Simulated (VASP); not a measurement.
Output of a VASP run:

File OSZICAR:
```
       N       E                     dE             d eps       ncg     rms          rms(c)
DAV:   1     0.113904662307E+03    0.11390E+03   -0.87682E+03  1472   0.122E+03
DAV:   2    -0.966727193006E+00   -0.11487E+03   -0.10885E+03  1651   0.290E+02
DAV:   3    -0.561402912030E+01   -0.46473E+01   -0.46298E+01  1771   0.595E+01
DAV:   4    -0.564957331630E+01   -0.35544E-01   -0.35538E-01  1626   0.544E+00
DAV:   5    -0.565008002633E+01   -0.50671E-03   -0.50671E-03  1776   0.644E-01    0.124E+01
DAV:   6    -0.524438819395E+01    0.40569E+00   -0.87179E-01  2189   0.152E+01    0.911E+00
DAV:   7    -0.523111111936E+01    0.13277E-01   -0.18495E-01  1506   0.375E+00    0.358E+00
DAV:   8    -0.522745686817E+01    0.36543E-02   -0.24773E-02  1601   0.238E+00    0.277E-01
DAV:   9    -0.522709297980E+01    0.36389E-03   -0.24128E-03  1711   0.859E-01    0.754E-02
DAV:  10    -0.522711037389E+01   -0.17394E-04   -0.17444E-04  1566   0.134E-01    0.557E-02
DAV:  11    -0.522711355033E+01   -0.31764E-05   -0.12104E-05  1734   0.415E-02    0.290E-02
DAV:  12    -0.522711686279E+01   -0.33125E-05   -0.65465E-06  1486   0.302E-02    0.652E-03
DAV:  13    -0.522711703804E+01   -0.17525E-06   -0.48094E-07   963   0.578E-03
   1 F= -.37417619E+01 E0= -.37418114E+01  d E =-.374176E+01
```

**OUTCAR**
```
------------------------ aborting loop because EDIFF is reached ----------------------------------------
  FORCE on cell =-STRESS in cart. coord.  units (eV):
  Direction    XX          YY          ZZ          XY          YZ          ZX
  --------------------------------------------------------------------------------------
  Total        1.4755824      1.4755824      1.4755824      0.0000000      0.0000000      0.0000000
  in kB       49.6710329     49.6710329     49.6710329      0.0000000      0.0000000      0.0000000
  external PRESSURE =      -0.3289671 kB  Pullay stress =      50.0000000 kB
  volume of cell :       47.60
      direct lattice vectors                 reciprocal lattice vectors
     0.000000000  2.876384620  2.876384620    -0.173829326  0.173829326  0.173829326
     2.876384620  0.000000000  2.876384620     0.173829326 -0.173829326  0.173829326
     2.876384620  2.876384620  0.000000000     0.173829326  0.173829326 -0.173829326
  FREE ENERGIE OF THE ION-ELECTRON SYSTEM (eV)
  ---------------------------------------------------
  free  energy   TOTEN  =        -5.2271170380 eV

  energy  without entropy=       -5.2272655185  energy(sigma->0) =       -5.22716653
  enthalpy is  TOTEN    =        -3.7417619387 eV   P V=        1.4853550994

 reached required accuracy - stopping structural energy minimisation
```
(Selected blocks of OUTCAR.)

**POSCAR**
```
HgS
1
    0.0000000000     2.8763846204     2.8763846204
    2.8763846204     0.0000000000     2.8763846204
    2.8763846204     2.8763846204     0.0000000000
Hg S
1 1
Direct
  0.0000000000   0.0000000000   0.0000000000
  0.2500000000   0.2500000000   0.2500000000
```

Task: Write an INCAR and KPOINTS that could have produced this output.

Result: Several could match; the one computed here: the input of the run itself, PBEsol GGA, plane waves, VASP's PBE PAW potentials (set 64).

### KPOINTS
```
Regular mesh
0
Gamma
 11 11 11
0 0 0
```

**INCAR**
```
# general
SYSTEM  = HgS
PREC    = Accurate
ENCUT   = 500   # plane-wave cut-off (eV)
LREAL   = .False.   # projection in real space or not
LASPH   = .True.   # aspherical one-centre terms

# electronic loop
EDIFF   = 1E-6   # SCF stop (eV)
NELM    = 100   # most electronic steps
ALGO    = Normal   # blocked Davidson
LMAXMIX = 6

# smearing
ISMEAR  = 1   # Methfessel-Paxton
SIGMA   = 0.1   # width (eV)

# functional
GGA     = PS

# ions
IBRION  = 2   # conjugate gradients
NSW     = 40
ISIF    = 3   # ions, shape and volume
EDIFFG  = -0.02
PSTRESS = 50

# output
LWAVE   = .False.
LCHARG  = .False.
```

POTCAR, in this order: Hg S (PBE.64 set). Program: vasp_std.

The compound is HgS in the zinc blende structure, metacinnabar; cinnabar is the stable form. It was relaxed first under an external pressure of 5 GPa.
